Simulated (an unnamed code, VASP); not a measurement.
## Mo2N in two plane-wave programs

Aim: how closely do two programs agree when they are given the same cell, functional and k mesh? The cell is taken from a series of runs on this material, whose earlier steps may have relaxed, scaled, displaced or heated it; both programs get it as it stands.

Calculated with the unnamed code; plane waves, with VASP 6.6.1 beside it; PBE.

## 1. The structure

The cell holds 3 atoms: 1 N and 2 Mo. Cell: a = 2.801 Å, b = 2.843 Å, c = 28.600 Å, α = 90.0°, β = 90.0°, γ = 119.5°. Vacuum lies along c.

## 2. The unnamed code: zone-centre phonons, PBE

The unnamed code runs on its PAW soft_1 files.

Second derivatives magnify differences that forces hide, and they need a tight electronic threshold.

input.yaml

```yaml
crystal:
  lattice:
    - [2.8011454422, 0.0, 0.0]
    - [-1.4005727211, 2.4743803749, 0.0]
    - [0.0, 0.0, 28.6]
  atoms:
    - { symbol: "N", position: [0.0, 0.0, 0.3496503497] }
    - { symbol: Mo, position: [0.3295197317, 0.6590394634, 0.397114521] }
    - { symbol: Mo, position: [0.6704802683, 0.3409605366, 0.3021861783] }
  periodic: [true, true, false]
kpoints:
  mp_grid: { grid: [18, 18, 1] }
hamiltonian:
  xc: pbe
  pseudopotentials: { kind: paw, paw: { folder: soft_1 } }
scf:
  occupations: { method: methfessel_paxton, width: 0.2 }
output:
  eigenvalues: true
phonons:
  method: dfpt
```

Command:

```
$ dft run input.yaml --threads 4 --pin off --max-ram 16384MiB --backend cpu --events-out ev --progress --plain --runs-dir out
```

Numbers of over 12 decimals in the logs are rounded to 6 here.

What it wrote:

```text
Warning: crystal.symmetry: narrowed to the stabiliser of the run's FFT grids — unitary ops 4 → 2. A phonons.method: dfpt run fills in the rows of the dynamical matrix that it does not solve by its symmetry operations, which is exact only for operations that map its FFT grids onto themselves: filled in by any other, the frequencies could depend on the order in which like atoms are typed, or, by more than the grids' own error, on where the crystal sits among the grids' points. Excluded: 2 operations. The run can therefore solve more perturbations, solve them on more k-points, or both, and cost more. [rest of the remark cut]
Engine: dft, aarch64-unknown-linux-gnu
Pseudopotentials: kind: paw
Pseudopotential: N, paw, valence charge 5, recommended cutoff 420 eV (normal), soft_1/N.paw
Pseudopotential: Mo, paw, valence charge 14, recommended cutoff 420 eV (normal), soft_1/Mo.paw
Functional definition: PBE
  parameter kappa = 0.804
  parameter beta = 0.066725
  exchange = pbe_x(kappa = kappa, mu = beta*pi^2/3)
  correlation = pbe_c(beta = beta)
Crystal: 3 atoms, lattice volume = 198.229 Å³
Basis set: ecut = 420 eV, 3907 PW (Γ), exchange–correlation on 40×40×384 points (8 copies of the dense FFT grid, shifted against one another)
Bands: 21, of which v1, the nominal top of the filled ones, is band 17 counted from 1 (16 counted from 0)
Symmetry: 4 space group operations
k-points: 91 of 324 (irreducible under 2 space group operations, time reversal used)
Non-local potential: N, projectors of the file, l = 0: 2, l = 1: 2, l = 2: 1
Non-local potential: Mo, projectors of the file, l = 0: 3, l = 1: 2, l = 2: 2, l = 3: 1
PAW form: soft (Blöchl's): semilocal exchange-correlation on the pseudo side does not see the compensation charge
PAW one-centre angular grid: N, 110 points (default); XC on 64 Gauss nodes
PAW one-centre angular grid: Mo, 590 points (default); XC on 64 Gauss nodes
Initial density: superposition of atomic densities (neutral atoms: chi_scale 0, normalization atom)
Initial wavefunctions: pseudopotential atomic-orbital guess
Functional: x = pbe(κ = 0.804, μ = 0.219515), c = pbe(β = 0.066725)
SCF iter   1: F=—  HF=-10297.622873 eV  |F-HF|=—  |Δ(HF+E_count)|=         —  Δρ=7.65e-2  dr2=1.59e1  ethr=3.10e-3  ⟨swp⟩=12.5  Hψ=34222  notcnv=0
automatic band count: the SCF goes on with 25 bands, as 21 were too few: they end inside the smearing window of the response
preconditioner: auto → LDOS  [metal: Δε(μ)=0.005 eV  Ē_g=9.831 eV  σ=0.200 eV  W_gap=0.02  n_scr=18 (ndim 8)  ℏωp=10.9 eV  f_vac=0.734  D(μ)=2.17/eV (n_scr^D=12)  β→1.0]
SCF iter   2: F=—  HF=-10294.891125 eV  |F-HF|=—  |Δ(HF+E_count)|=    2.73e0  S|Δr|=    0.00e0  Δρ=5.16e-2  dr2=5.17e0  ethr=3.10e-3  ⟨swp⟩=5.2  Hψ=8020  notcnv=0  defer=168
SCF iter   3: F=—  HF=-10293.914061 eV  |F-HF|=—  |Δ(HF+E_count)|=   9.77e-1  S|Δr|=    0.00e0  Δρ=7.64e-3  dr2=1.55e-1  ethr=3.10e-3  ⟨swp⟩=3.6  Hψ=6242  notcnv=0  defer=154
SCF iter   4: F=—  HF=-10293.890324 eV  |F-HF|=—  |Δ(HF+E_count)|=   2.37e-2  S|Δr|=    0.00e0  Δρ=1.52e-3  dr2=3.39e-3  ethr=4.69e-4  ⟨swp⟩=3.6  Hψ=5542  notcnv=0  defer=158
SCF iter   5: F=—  HF=-10293.889656 eV  |F-HF|=—  |Δ(HF+E_count)|=   6.68e-4  S|Δr|=    0.00e0  Δρ=4.17e-4  dr2=2.94e-4  ethr=1.03e-5  ⟨swp⟩=4.5  Hψ=5470  notcnv=0  defer=158
SCF iter   6: F=—  HF=-10293.889771 eV  |F-HF|=—  |Δ(HF+E_count)|=   1.15e-4  S|Δr|=    0.00e0  Δρ=1.23e-4  dr2=3.30e-5  ethr=8.90e-7  ⟨swp⟩=3.4  Hψ=4399  notcnv=0  defer=158
SCF iter   7: F=—  HF=-10293.889779 eV  |F-HF|=—  |Δ(HF+E_count)|=   7.45e-6  S|Δr|=    0.00e0  Δρ=3.74e-5  dr2=8.37e-6  ethr=9.99e-8  ⟨swp⟩=3.4  Hψ=4574  notcnv=0  defer=158
SCF iter   8: F=—  HF=-10293.889778 eV  |F-HF|=—  |Δ(HF+E_count)|=   5.51e-7  S|Δr|=    0.00e0  Δρ=1.25e-5  dr2=4.19e-7  ethr=2.54e-8  ⟨swp⟩=3.5  Hψ=4135  notcnv=0  defer=158
SCF iter   9: F=—  HF=-10293.889926 eV  |F-HF|=—  |Δ(HF+E_count)|=   1.47e-4  S|Δr|=    0.00e0  Δρ=2.81e-6  dr2=3.51e-8  ethr=1.27e-9  ⟨swp⟩=3.8  Hψ=4920  notcnv=0  defer=158
SCF iter  10: F=—  HF=-10293.889926 eV  |F-HF|=—  |Δ(HF+E_count)|=   2.13e-8  S|Δr|=    0.00e0  Δρ=8.18e-7  dr2=2.09e-9  ethr=1.06e-10  ⟨swp⟩=3.5  Hψ=3666  notcnv=0  defer=158
SCF iter  11: F=—  HF=-10293.889926 eV  |F-HF|=—  |Δ(HF+E_count)|=   4.44e-9  S|Δr|=    0.00e0  Δρ=2.06e-7  dr2=7.28e-11  ethr=6.33e-12  ⟨swp⟩=4.1  Hψ=5085  notcnv=0  defer=158
SCF iter  12: F=-10293.889926 eV  HF=-10293.889926 eV  |F-HF|=6.55e-11  |Δ(HF+E_count)|=  8.02e-10  S|Δr|=    0.00e0  Δρ=4.88e-8  dr2=4.74e-12  ethr=1.00e-12  ⟨swp⟩=25.9  Hψ=21944  notcnv=0
SCF 1 converged in 12 iterations: F = -10293.889926 eV  dr2 = 4.74e-12
  greatest PAW one-centre occupation: 0.999 electrons in one spin orbital (limit 2), on the Mo atom at site 2 (counted from 0), in its partial waves of l = 0
DFPT response loops at Γ: preconditioner auto → none (partly filled bands, converged f_vac=0.743); β = 0.50; Broyden in place of MSR1
SCF converged after 12 iterations
Stability not checked: this state was not tested for a lower state beside it, because cold or Methfessel-Paxton smearing, or corrected tetrahedra, fill the levels in a way that the test cannot read (fill_not_monotonic; see scf.lower_state_search)
Free energy (F): -10293.889926 eV
Harris-Foulkes:  -10293.889926 eV  (|F-HF|=6.55e-11)
Internal energy: -10293.887475 eV  (E = F + TS)
E sigma→0 (E₀):  -10293.889313 eV
Entropy (-TS):   -0.002450 eV (-0.817 meV/atom)
Fermi energy:    -5.003616 eV
--- Per-component energies (eV) ---
  E_band       = -927.685421
  E_kinetic    = 970.407303
  E_local      = -81607.705314  (includes V_loc(G=0)·N_el)
  E_nonlocal   = 333.055466
  E_hartree    = 40113.393058
  E_xc         = -409.043449
  E_vxc        = -510.991841  (∫ρ·V_xc dr)
  E_paw        = -6551.587539  (= ΣΔE_a)
  E_vpaw       = -339.238347  (= ΣTr[D̂ρ^β])
  E_aug_tail   = 0.000992  (compensation charges beyond the density's cutoff)
  E_ewald      = 36857.592008
  E_smearing   = -0.002450  (= −TS)
  E_closure    = 0.000000  (closes the sum)
  Σ components = -10293.889926   (vs F -10293.889926, Δ=0.00e0)
--- Band table (eV; the first three rows and the last of 91) ---
  k-point 0: bands = [... 13 lower, -6.4592, -6.0871, -6.0772, -5.8929, -5.2430, -4.7389, -4.4103, -4.3616, ... 4 higher]
  k-point 1: bands = [... 13 lower, -6.6704, -6.0259, -5.9846, -5.9633, -5.3326, -4.8814, -4.5893, -4.0840, ... 4 higher]
  k-point 2: bands = [... 13 lower, -7.0863, -6.2789, -5.9366, -5.7118, -5.2568, -4.9185, -4.7180, -3.8624, ... 4 higher]
  k-point 90: bands = [... 13 lower, -6.9494, -6.5680, -6.1301, -4.8612, -3.7770, -3.4096, -2.3879, -2.1129, ... 4 higher]
  ° read free of the cell's end (the report's vacuum.weakly_bound_levels)
--- Phonons (Γ-DFPT): 9 representative perturbations + reference, on 91 of 324 k-points (Σ response iterations 48) ---
  ASR residual: 2.026e-5 → 0.000e0 eV/Å²; symmetrization residual: 1.331e-5 eV/Å²
  The last average, over the group as it would stand without the narrowing to the FFT grids, took up to 1.317e-6 eV/Å² of the zone centre's force constants
  ASR residual per site (eV/Å²): 1.55e-5 2.03e-5 1.94e-5
  Γ frequencies (cm⁻¹): 0.00 0.00 0.00 113.30 127.54 181.78 184.76 250.56 607.05
  non-analytic LO–TO correction: not included (Born effective charges unavailable; polar crystals: no LO–TO splitting at Γ)
```

It took 2.2 min on 4 threads of Arm Neoverse V1, shared host; peak memory 1.3 GiB.

[end of part 1 of 2]

[Lines on the potential files, build, host, timing and source positions are cut from VASP's logs without a mark.]

[Logs are printed without paths, hosts, clocks, repeated set-up lines and the standing remarks that a program may print on its own settings, such as how far it seeks lower states.]

[Hosts, paths, dates, database ids (printed as entryN), source tags and the programs' standing remarks are cut or masked in the printed files.]

[VASP runs that did not converge can be left out without a line of their own.]
